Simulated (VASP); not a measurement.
# NbSF₃: constrained RPA: how the levels kept from screening move one pair's Coulomb integrals

NbSF₃, molecule in box, 5 atoms in the cell. PBE, constrained RPA for the effective Coulomb interaction; PAW potentials F_GW, Nb_sv_GW, S_GW (PBE set).

Room added around the molecule (Å): 8; Target states: HOMO-1 to LUMO+1; Empty bands asked for: 383; Cutoff of the response function (eV): 80.

## Input

INCAR.step1:
```
SYSTEM = NbSF3
ALGO = Normal
EDIFF = 1E-7
ENCUT = 490
GGA = PE
ISMEAR = -1
LASPH = .TRUE.
LCHARG = .FALSE.
LWAVE = .TRUE.
NELM = 150
PREC = Accurate
SIGMA = 0.02
```

INCAR.step2, as INCAR.step1 but for:
```
- NELM = 150
+ LOPTICS = .TRUE.
+ NBANDS = 403
+ NELM = 40
+ NELMIN = 12
```

INCAR.step3:
```
SYSTEM = NbSF3
ALGO = CRPA
ENCUT = 490
ENCUTGW = 80
GGA = PE
ISMEAR = -1
LASPH = .TRUE.
LCHARG = .FALSE.
LOCALIZED_BASIS = BLOCH
LWAVE = .FALSE.
NBANDS = 404
NTARGET_STATES = 19 20 21 22
PREC = Accurate
PRECFOCK = Fast
SIGMA = 0.02
```

INCAR.step4, as INCAR.step3 but for:
```
+ NCRPA_BANDS = 19 20 21 22
```

INCAR.step6 changes the same tag again: NCRPA_BANDS = 18 19 20 21 22 23.

KPOINTS:
```
k-points
0
Gamma
  1 1 1
```

POSCAR:
```
NbSF3
1.0
   10.6400000000      0.0000000000      0.0000000000
    0.0000000000     10.9300000000      0.0000000000
    0.0000000000      0.0000000000     10.9400000000
F Nb S
3 1 1
Direct
    0.3880216100      0.4519533400      0.6344926900
    0.6238392800      0.3660247000      0.5030850100
    0.3761607200      0.3829414500      0.3655073100
    0.4740460500      0.4501967100      0.4877742300
    0.5159633400      0.6339753000      0.4389625300
```

Commands (each step's output is kept before the next begins):
```
cat potpaw_PBE.64/F_GW/POTCAR potpaw_PBE.64/Nb_sv_GW/POTCAR potpaw_PBE.64/S_GW/POTCAR > POTCAR
cp INCAR.step1 INCAR
mpirun -np 4 vasp_std > vasp.out
cp INCAR.step2 INCAR
mpirun -np 4 vasp_std > vasp.out
cp INCAR.step3 INCAR
mpirun -np 4 vasp_std > vasp.out
rm WFULL*.tmp
cp INCAR.step4 INCAR
mpirun -np 4 vasp_std > vasp.out
rm WFULL*.tmp
mpirun -np 4 vasp_std > vasp.out
rm WFULL*.tmp
cp INCAR.step6 INCAR
mpirun -np 4 vasp_std > vasp.out
```

## Result

- Smallest screened Coulomb mean in the table (eV): 6.93
- Largest (eV): 6.97

The same integrals with different levels kept from screening:

| Transitions left out of the screening | Number of target states | Screened Coulomb mean (eV) | Screened exchange between states (eV) | Bare exchange between states (eV) |
|---|---|---|---|---|
| nothing | 4 | 6.93 | 0.27 | 0.66 |
| HOMO-1 to LUMO+1 (bands 19 to 22) | 4 | 6.95 | 0.33 | 0.66 |
| HOMO-2 to LUMO+2 (bands 18 to 23) | 4 | 6.97 | 0.36 | 0.66 |

Target levels:

| Band | Energy (eV) | Occupation |
|---|---|---|
| 19 | -6.76 | 1.00 |
| 20 | -6.76 | 1.00 |
| 21 | -2.96 | 0.00 |
| 22 | -2.96 | 0.00 |

VASP 6.6.1 took 267 s on 4 cores (Intel Xeon Platinum 8259CL @ 2.50GHz (Skylake/Cascade Lake)), a shared host.
